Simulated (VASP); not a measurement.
# A VASP study of InP (PBE + D3(BJ)): structure first, properties next, part 3 of 7

Aim: relax InP with PBE + D3(BJ), compute its properties on that cell and hold them against experiment. The start is a cell from a database of measured crystal structures.

VASP 6.6.1, plane waves and PAW; the level of theory is named at each step.

So far, gap on the k-mesh (eV): 0.626 in steps 2, 3 and 4. The relaxed cell has a = 5.891 Å (conventional setting).

## 6. Density of states (PBE + D3(BJ))

Level of this step: PBE with D3(BJ); plane waves and PAW (In_d, P) (VASP).

Here the states are counted by energy and projected on the atoms. The mesh is finer than in the run before.

The input, INCAR:

```
SYSTEM = InP
PREC = Accurate
ENCUT = 400
EDIFF = 1E-06
NELM = 100
ISMEAR = -5
SIGMA = 0.05
LREAL = .FALSE.
ALGO = Normal
GGA = PE
IVDW = 12
NBANDS = 21
LORBIT = 11
LWAVE = .FALSE.
LCHARG = .FALSE.
KPAR = 2
NEDOS = 2001
```

The input, POSCAR:

```
InP
1.0
    0.0000000000      2.9457387471      2.9457387471
    2.9457387471      0.0000000000      2.9457387471
    2.9457387471      2.9457387471      0.0000000000
In P
1 1
Direct
    0.0000000000      0.0000000000      0.0000000000
    0.2500000000      0.2500000000      0.2500000000
```

The input, KPOINTS:

```
Automatic mesh
0
Gamma
10 10 10
0 0 0
```

Potentials, in the order of the species: In_d and P (PBE family, release 64).

On the command line:

```sh
mpirun -np 2 vasp_std
```

What it wrote:

```text
[... set-up lines as in an earlier step ...]
 entering main loop
       N       E                     dE             d eps       ncg     rms          rms(c)
DAV:   1     0.121966350446E+03    0.12197E+03   -0.66624E+03  2012   0.788E+02
DAV:   2     0.201922539387E+01   -0.11995E+03   -0.11198E+03  2120   0.248E+02
DAV:   3    -0.849204453101E+01   -0.10511E+02   -0.10403E+02  2379   0.699E+01
DAV:   4    -0.879676528396E+01   -0.30472E+00   -0.30443E+00  2362   0.117E+01
DAV:   5    -0.881058358229E+01   -0.13818E-01   -0.13817E-01  2866   0.238E+00    0.556E+00
DAV:   6    -0.842272084108E+01    0.38786E+00   -0.41751E-01  3136   0.962E+00    0.324E+00
DAV:   7    -0.839406007621E+01    0.28661E-01   -0.10953E-01  2895   0.226E+00    0.126E+00
DAV:   8    -0.839464034911E+01   -0.58027E-03   -0.14102E-02  2396   0.103E+00    0.267E-01
DAV:   9    -0.839519512043E+01   -0.55477E-03   -0.98066E-04  2374   0.240E-01    0.123E-01
DAV:  10    -0.839535819207E+01   -0.16307E-03   -0.17739E-04  2491   0.166E-01    0.655E-02
DAV:  11    -0.839543803133E+01   -0.79839E-04   -0.11253E-04  2124   0.782E-02    0.270E-02
DAV:  12    -0.839543726338E+01    0.76795E-06   -0.48365E-06  2391   0.148E-02
   1 F= -.90120324E+01 E0= -.90120324E+01  d E =0.000000E+00
```

Run time: 19 s. Hardware: 2 MPI ranks of AMD EPYC 7R43, shared host; peak memory 0.28 GiB.

OUTCAR, selected parts (step 6):

```text
   k-points           NKPTS =     47   k-points in BZ     NKDIM =     47   number of bands    NBANDS=     21

   NELECT =      18.0000    total number of electrons

 E-fermi :   5.0390

 k-point     1 :       0.0000    0.0000    0.0000
  band No.  band energies     occupation
    ...
      5      -8.9911      2.00000
      6      -6.3926      2.00000
      7       5.0196      2.00000
      8       5.0196      2.00000
      9       5.0196      2.00000
     10       5.6463      0.00000
     11       9.1121      0.00000
     12       9.1121      0.00000
     13       9.1121      0.00000
     14      13.5280      0.00000
    ...

 Edisp (eV)   -0.61660

  Total       0.00731     0.00731     0.00731     0.00000    -0.00000    -0.00000
  in kB       0.22904     0.22904     0.22904     0.00000    -0.00000    -0.00000
  external pressure =        0.23 kB  Pullay stress =        0.00 kB

 POSITION                                       TOTAL-FORCE (eV/Angst)
 -----------------------------------------------------------------------------------
      0.00000      0.00000      0.00000         0.000000     -0.000000     -0.000000
      1.47287      1.47287      1.47287        -0.000000      0.000000      0.000000
 -----------------------------------------------------------------------------------
    total drift:                                0.000000      0.000000      0.000000

  FREE ENERGIE OF THE ION-ELECTRON SYSTEM (eV)
  ---------------------------------------------------
  free  energy   TOTEN  =        -9.0120323505 eV

  energy  without entropy=       -9.0120323505  energy(sigma->0) =       -9.01203235

[... 6 parts as in an earlier step ...]

[... 10 further parts left out ...]
```

This step gave:

- irreducible k-points: 47
- free energy (TOTEN): -9.012 eV
- Fermi energy: 5.039 eV
- pressure: 0.02290 GPa
- gap on the k-mesh: 0.6267 eV
- least direct gap on the k-mesh: 0.6267 eV

The density of states has structure finer than the step of the table below, so its rows give means over 0.5 eV, whole bins alone (the curve runs from -12.0 to 8.54 eV). Peaks (eV: height): total -5.45: 3.72, 2.74: 2.39, 4.49: 2.64, 5.60: 2.14; P p -5.45: 0.525, -2.98: 0.415, -1.07: 0.554, 4.49: 0.308; In p -2.98: 0.273, -2.19: 0.324, 4.49: 0.383, 5.60: 0.395; In s -5.45: 1.35, 2.74: 0.362; P s -9.18: 0.908, 2.74: 0.132.

States under -12.0 eV and over 8.5 eV are left out. The density of states by energy, zero at the valence-band top; means over each step; values in states/eV/cell:

```csv
energy (eV),total,P p,In p,In s,P s
-11.5,0.0275,3.9e-5,8.6e-5,0.00486,0.0100
-11.0,0.287,9.9e-4,0.00275,0.0462,0.105
-10.5,0.524,0.00276,0.0102,0.0712,0.200
-10.0,0.931,0.00466,0.0283,0.0945,0.379
-9.5,1.57,0.00511,0.0672,0.0921,0.699
-9.0,0.652,8.5e-4,0.0354,0.0122,0.311
-8.5,0,0,0,0,0
-8.0,0,0,0,0,0
-7.5,0,0,0,0,0
-7.0,0,0,0,0,0
-6.5,0,0,0,0,0
-6.0,1.4e-4,2.0e-5,0,6.0e-5,1.4e-6
-5.5,1.70,0.241,0.0469,0.621,0.0424
-5.0,0.925,0.134,0.0376,0.289,0.0492
-4.5,0.483,0.0724,0.0237,0.130,0.0381
-4.0,0.304,0.0478,0.0164,0.0729,0.0290
-3.5,0.232,0.0393,0.0147,0.0474,0.0229
-3.0,1.25,0.286,0.185,0.0451,0.0204
-2.5,1.44,0.360,0.220,0.0443,0.0195
-2.0,1.85,0.512,0.287,0.0323,0.0145
-1.5,1.74,0.530,0.258,0.0217,0.0104
-1.0,1.42,0.475,0.193,0.00981,0.00487
-0.5,0.561,0.204,0.0617,0.00346,0.00184
0.0,0.0751,0.0294,0.00651,1.2e-4,7.0e-5
0.5,0,0,0,0,0
1.0,0.00518,6.0e-4,1.1e-4,0.00124,0.00119
1.5,0.0632,0.00728,0.00318,0.0143,0.0101
2.0,0.601,0.0564,0.0499,0.102,0.0637
2.5,1.63,0.173,0.139,0.245,0.109
3.0,1.71,0.216,0.133,0.254,0.0871
3.5,0.868,0.116,0.0856,0.0960,0.0294
4.0,1.12,0.147,0.149,0.0830,0.0268
4.5,2.03,0.233,0.315,0.0775,0.0271
5.0,1.20,0.108,0.271,0.0148,0.00506
5.5,1.88,0.191,0.356,0.0239,0.0225
6.0,1.16,0.141,0.206,0.0156,0.0217
6.5,1.06,0.149,0.169,0.0134,0.0196
7.0,1.40,0.202,0.195,0.0163,0.0220
7.5,0.952,0.108,0.126,0.0106,0.0118
8.0,1.06,0.0951,0.0963,0.00930,0.00801
```

The gap on this mesh is 0.63 eV. In the top eV of the valence band the largest shares in the PAW spheres are P p 35 % and In p 12 %; in the lowest eV of the conduction band, In s 23 %, P s 20 % and P p 12 %. The rest lies in smaller channels or between the spheres.

## 7. Zone-centre phonons (PBE + D3(BJ))

Zone-centre modes test whether the atoms sit at a minimum within this cell. IBRION = 6 takes the force constants from differences of forces between displaced cells, so the forces must be tight.

The input, INCAR:

```
SYSTEM = InP
PREC = Accurate
ENCUT = 400
EDIFF = 1E-08
NELM = 100
ISMEAR = 0
SIGMA = 0.05
LREAL = .FALSE.
ALGO = Normal
GGA = PE
IVDW = 12
NBANDS = 15
LORBIT = 11
LWAVE = .FALSE.
LCHARG = .FALSE.
KPAR = 2
IBRION = 6
NFREE = 2
POTIM = 0.015
ISIF = 2
NSW = 1
```

POSCAR is that of step 6.

The input, KPOINTS:

```
Automatic mesh
0
Gamma
7 7 7
0 0 0
```

On the command line:

```sh
mpirun -np 2 vasp_std
```

What it wrote:

```text
[... set-up lines as in an earlier step ...]
 entering main loop
       N       E                     dE             d eps       ncg     rms          rms(c)
[... 12 cycles as in an earlier step ...]
DAV:  13    -0.839077977778E+01   -0.30228E-06   -0.11585E-06   719   0.630E-03    0.124E-02
DAV:  14    -0.839078006697E+01   -0.28920E-06   -0.38133E-07   670   0.594E-03    0.179E-03
DAV:  15    -0.839078004795E+01    0.19027E-07   -0.12887E-08   741   0.875E-04    0.150E-03
DAV:  16    -0.839078005530E+01   -0.73496E-08   -0.29193E-09   426   0.451E-04
   1 F= -.90073751E+01 E0= -.90073751E+01  d E =-.449888E-13
 Found     2 degrees of freedom:
 Finite differences POTIM= 0.01500 DOF=   2
 bond charge predicted
       N       E                     dE             d eps       ncg     rms          rms(c)
DAV:   1    -0.838715474817E+01    0.36253E-02   -0.11840E+00  2382   0.655E+00    0.240E-01
DAV:   2    -0.838988349845E+01   -0.27288E-02   -0.27705E-02  2886   0.149E+00    0.803E-02
DAV:   3    -0.838989655601E+01   -0.13058E-04   -0.22803E-04  2813   0.157E-01    0.714E-02
DAV:   4    -0.838989870332E+01   -0.21473E-05   -0.12950E-05  3052   0.445E-02    0.412E-02
DAV:   5    -0.838990054094E+01   -0.18376E-05   -0.38450E-06  2511   0.319E-02    0.303E-03
DAV:   6    -0.838990068601E+01   -0.14507E-06   -0.38818E-07  2948   0.560E-03    0.374E-03
DAV:   7    -0.838990068984E+01   -0.38344E-08   -0.19413E-08  2147   0.148E-03
   2 F= -.90064974E+01 E0= -.90064974E+01  d E =-.159352E-11
[...]
3 F= -.90064976E+01 E0= -.90064976E+01  d E =-.160941E-11
[...]
4 F= -.90064892E+01 E0= -.90064892E+01  d E =-.160846E-11
 Finite differences progress:
  Degree of freedom:   2/  2
  Displacement:        1/  2
  Total:               3/  4
 bond charge predicted
       N       E                     dE             d eps       ncg     rms          rms(c)
DAV:   1    -0.838800741504E+01    0.18851E-02   -0.27394E-01  1927   0.221E+00    0.244E-01
DAV:   2    -0.838997795656E+01   -0.19705E-02   -0.21582E-02  2551   0.962E-01    0.741E-02
DAV:   3    -0.838989822889E+01    0.79728E-04   -0.39703E-04  2207   0.173E-01    0.342E-02
DAV:   4    -0.838989150521E+01    0.67237E-05   -0.92806E-05  2545   0.861E-02    0.127E-02
DAV:   5    -0.838989242645E+01   -0.92123E-06   -0.19485E-05  2326   0.308E-02    0.822E-03
DAV:   6    -0.838989238501E+01    0.41435E-07   -0.14401E-06  2358   0.105E-02    0.407E-03
DAV:   7    -0.838989241371E+01   -0.28704E-07   -0.31949E-07  2375   0.485E-03    0.121E-03
DAV:   8    -0.838989241630E+01   -0.25902E-08   -0.60144E-08  2722   0.161E-03
   5 F= -.90064891E+01 E0= -.90064891E+01  d E =-.160925E-11
 Finite differences progress:
  Degree of freedom:   2/  2
  Displacement:        2/  2
  Total:               4/  4
```

Elapsed: 61 s, on 2 MPI ranks; peak memory 0.34 GiB; 2 min of CPU time.

OUTCAR, selected parts (step 7):

```text
   NELECT =      18.0000    total number of electrons

 Edisp (eV)   -0.61660

 E-fermi :   5.2608

 k-point     1 :       0.0000    0.0000    0.0000
  band No.  band energies     occupation
    ...
      5      -8.9920      2.00000
      6      -6.3894      2.00000
      7       4.9952      2.00000
      8       5.0235      2.00000
      9       5.0501      2.00000
     10       5.6490      0.00000
     11       9.0967      0.00000
     12       9.1127      0.00000
     13       9.1305      0.00000
     14      13.5306      0.00000
    ...

 Edisp (eV)   -0.61660

  Total       0.00348     0.00601     0.00601     0.00000     0.12144     0.00000
  in kB       0.10896     0.18844     0.18844     0.00000     3.80583     0.00000
  external pressure =        0.16 kB  Pullay stress =        0.00 kB

 POSITION                                       TOTAL-FORCE (eV/Angst)
 -----------------------------------------------------------------------------------
      0.00000      0.00000      0.00000        -0.118061      0.000000      0.000000
      1.45787      1.47287      1.47287         0.118061     -0.000000     -0.000000
 -----------------------------------------------------------------------------------
    total drift:                                0.000034      0.000000      0.000000

  FREE ENERGIE OF THE ION-ELECTRON SYSTEM (eV)
  ---------------------------------------------------
  free  energy   TOTEN  =        -9.0064890843 eV

  energy  without entropy=       -9.0064890843  energy(sigma->0) =       -9.00648908

 Eigenvectors and eigenvalues of the dynamical matrix
 ----------------------------------------------------

   1 f  =    8.876351 THz    55.771760 2PiTHz  296.083211 cm-1    36.709623 meV
             X         Y         Z           dx          dy          dz
      0.000000  0.000000  0.000000     0.000000    0.460269    0.000000
      1.472869  1.472869  1.472869     0.000000   -0.887780    0.000000

   2 f  =    8.876351 THz    55.771760 2PiTHz  296.083211 cm-1    36.709623 meV
             X         Y         Z           dx          dy          dz
      0.000000  0.000000  0.000000    -0.460269    0.000000    0.000000
      1.472869  1.472869  1.472869     0.887780    0.000000    0.000000

   3 f  =    8.876351 THz    55.771760 2PiTHz  296.083211 cm-1    36.709623 meV
             X         Y         Z           dx          dy          dz
      0.000000  0.000000  0.000000     0.000000    0.000000   -0.460269
      1.472869  1.472869  1.472869     0.000000    0.000000    0.887780

   4 f/i=    0.006545 THz     0.041125 2PiTHz    0.218328 cm-1     0.027069 meV
             X         Y         Z           dx          dy          dz
      0.000000  0.000000  0.000000     0.887780    0.000000    0.000000
      1.472869  1.472869  1.472869     0.460269    0.000000    0.000000

   5 f/i=    0.006545 THz     0.041125 2PiTHz    0.218328 cm-1     0.027069 meV
             X         Y         Z           dx          dy          dz
      0.000000  0.000000  0.000000     0.000000   -0.887780    0.000000
      1.472869  1.472869  1.472869     0.000000   -0.460269    0.000000

   6 f/i=    0.006545 THz     0.041125 2PiTHz    0.218328 cm-1     0.027069 meV
             X         Y         Z           dx          dy          dz
      0.000000  0.000000  0.000000     0.000000    0.000000    0.887780
      1.472869  1.472869  1.472869     0.000000    0.000000    0.460269

 ELASTIC MODULI CONTR FROM IONIC RELAXATION (kBar)
 Direction    XX          YY          ZZ          XY          YZ          ZX
 --------------------------------------------------------------------------------
 XX          -0.0000      0.0000      0.0000      0.0000     -0.0000      0.0000
 YY           0.0000     -0.0000     -0.0000      0.0000      0.0000     -0.0000
 ZZ           0.0000     -0.0000     -0.0000     -0.0000      0.0000      0.0000
 XY           0.0000      0.0000     -0.0000   -261.7723      0.0000      0.0000
 YZ          -0.0000      0.0000      0.0000      0.0000   -261.7723      0.0000
 ZX           0.0000     -0.0000      0.0000      0.0000      0.0000   -261.7723
 --------------------------------------------------------------------------------

[... 8 parts as in an earlier step ...]

[... 9 further parts left out ...]
```

CONTCAR:

```
InP
   1.00000000000000
     0.0000000000000000    2.9457387471000001    2.9457387471000001
     2.9457387471000001    0.0000000000000000    2.9457387471000001
     2.9457387471000001    2.9457387471000001    0.0000000000000000
  In              P
     1     1
Direct
     0.0000000000000000    0.0000000000000000    0.0000000000000000
     0.2525460506324206    0.2474539493675793    0.2474539493675793
```

The last energy, forces, stress and levels in OUTCAR belong to the last displaced cell, not to the cell of POSCAR.

This step gave:

```
bands                     : 15
irreducible k-points      : 20
pressure of the cell      : 0.01069 GPa
largest force of the cell : 0 eV/Å
```

Transverse limit, no LO-TO splitting. The modes at Γ (shares of kinetic energy by element, %):

```csv
mode,frequency (cm⁻¹),symmetry,In %,P %
1,-0.2,acoustic,79,21
2,-0.2,acoustic,79,21
3,-0.2,acoustic,79,21
4,296.1,T2,21,79
5,296.1,T2,21,79
6,296.1,T2,21,79
```

Displacements in mode 6 (296.1 cm⁻¹), the largest set to 1:
```
In1  0.00  0.27  0.00
P2   0.00 -1.00  0.00
```

The three acoustic modes lie within 0.2 cm⁻¹ of zero, and all others are real. By the characters of their eigenvectors the optical modes sort into (cm⁻¹) Raman active: T2 296; infrared active: T2 296.

(Continued in part 4 of 7.)

[Lines on the potential files, build, host, timing and source positions are cut from VASP's logs without a mark.]

[Logs are printed without paths, hosts, clocks, repeated set-up lines and the standing remarks that a program may print on its own settings, such as how far it seeks lower states.]

[Hosts, paths, dates, database ids (printed as entryN), source tags and the programs' standing remarks are cut or masked in the printed files.]

[A measured line is paired with the nearest computed mode of its activity, which favours agreement.]

[In band tables of VASP the shares of atoms and orbitals are scaled to a sum of 1 inside the atoms' spheres.]
